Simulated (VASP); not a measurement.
OSZICAR of a VASP run on YbSe (a trial cell in the litharge structure, space group P4/nmm):

File OSZICAR:
```
       N       E                     dE             d eps       ncg     rms          rms(c)
DAV:   1     0.948322203406E+02    0.94832E+02   -0.75293E+03   664   0.697E+02
DAV:   2    -0.113828576470E+02   -0.10622E+03   -0.10326E+03   874   0.193E+02
DAV:   3    -0.168082934186E+02   -0.54254E+01   -0.53662E+01   770   0.392E+01
DAV:   4    -0.168804539845E+02   -0.72161E-01   -0.72122E-01   844   0.512E+00
DAV:   5    -0.168812776052E+02   -0.82362E-03   -0.82359E-03   806   0.536E-01    0.198E+01
DAV:   6    -0.147152002674E+02    0.21661E+01   -0.41869E+00   706   0.887E+00    0.120E+01
DAV:   7    -0.143790867886E+02    0.33611E+00   -0.44224E+00   756   0.766E+00    0.313E+00
DAV:   8    -0.142936444682E+02    0.85442E-01   -0.14625E+00   678   0.463E+00    0.141E+00
DAV:   9    -0.142591338744E+02    0.34511E-01   -0.83712E-02   688   0.130E+00    0.500E-01
DAV:  10    -0.142570348266E+02    0.20990E-02   -0.40551E-02   716   0.623E-01    0.302E-01
DAV:  11    -0.142569800359E+02    0.54791E-04   -0.22645E-03   686   0.247E-01    0.515E-02
DAV:  12    -0.142570352994E+02   -0.55264E-04   -0.89615E-05   724   0.500E-02    0.102E-02
DAV:  13    -0.142570456747E+02   -0.10375E-04   -0.11066E-05   696   0.190E-02    0.649E-03
DAV:  14    -0.142570487399E+02   -0.30653E-05   -0.59043E-06   560   0.116E-02    0.299E-03
DAV:  15    -0.142570485511E+02    0.18886E-06   -0.10985E-06   474   0.488E-03
   1 F= -.14257049E+02 E0= -.14252248E+02  d E =-.960191E-02
```

Problem. Which electronic solver shows in the log?

Solution. It is blocked Davidson (ALGO = Normal, or the opening steps of other solvers). The INCAR had ALGO = Normal.

Problem. Can the final energy be trusted as converged?

Solution. Only as far as self-consistency goes: the electronic loop converged, but the cutoff of 200 eV is half the base run's 400 eV, so the energy can't be taken as converged in the basis. The loop stopped with EDIFF = 1E-6, NELM = 100 (PBE GGA, plane waves, VASP's PBE PAW potentials (set 64)). The 4f electrons are frozen in the core of the lanthanide potential, so 4f levels, which can set the real gap, are missing. Ytterbium is treated as divalent, with a full 4f shell that carries no moment.

The structure was generated: YbSe was put into the litharge type (P4/nmm), which need not be its known phase. The cell was not relaxed at this level. The k-mesh is coarse (spacing up to 0.33 per Å, 2π included), so the numbers may not be converged in it. The run is one of a series of settings (ENCUT = 200 against the base run), some of them coarse on purpose.
